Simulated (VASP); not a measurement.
Level of theory: PBE GGA with D3 dispersion (Becke-Johnson damping), VASP's PBE PAW potentials (set 64) (plane waves; VASP 6.6.1).

Input for VASP

INCAR:
```
SYSTEM=VN
PREC=Accurate; ENCUT=520; LREAL=.FALSE.
LASPH=.TRUE.
EDIFF=1E-7; NELM=100; ALGO=Normal
LMAXMIX=4
ISMEAR=1; SIGMA=0.1
GGA=PE; IVDW=12
ISIF=2
LWAVE=.FALSE.; LCHARG=.FALSE.
```

File KPOINTS:
```
Automatic mesh
0
Gamma
15 15 15
0 0 0
```

**POSCAR**
```
VN
2.8864610
  0.0000000000   0.7071067428   0.7071067428
  0.7071067428   0.0000000000   0.7071067428
  0.7071067428   0.7071067428   0.0000000000
V N
1 1
direct
  0.0000000000   0.0000000000   0.0000000000
  0.5000000000   0.5000000000   0.5000000000
```

POTCAR, in this order: V_sv N (PBE.64 set). Program: vasp_std.

Problem. What will the output report for the number of irreducible k-points (NKPTS), largest plane-wave count, number of space-group operations, FFT grid (NGX, NGY, NGZ)?

Solution. 
```yaml
number of irreducible k-points (NKPTS): 120
largest_plane_wave_count: 471
number_of_space_group_operations: 48
FFT grid (NGX, NGY, NGZ): 24 × 24 × 24
```

The compound is VN in the rock salt structure, which distorts at low temperature. It was relaxed first. The run is not spin-polarised, so no magnetic state was tried. VASP warned that the highest band is occupied, so more bands are needed.
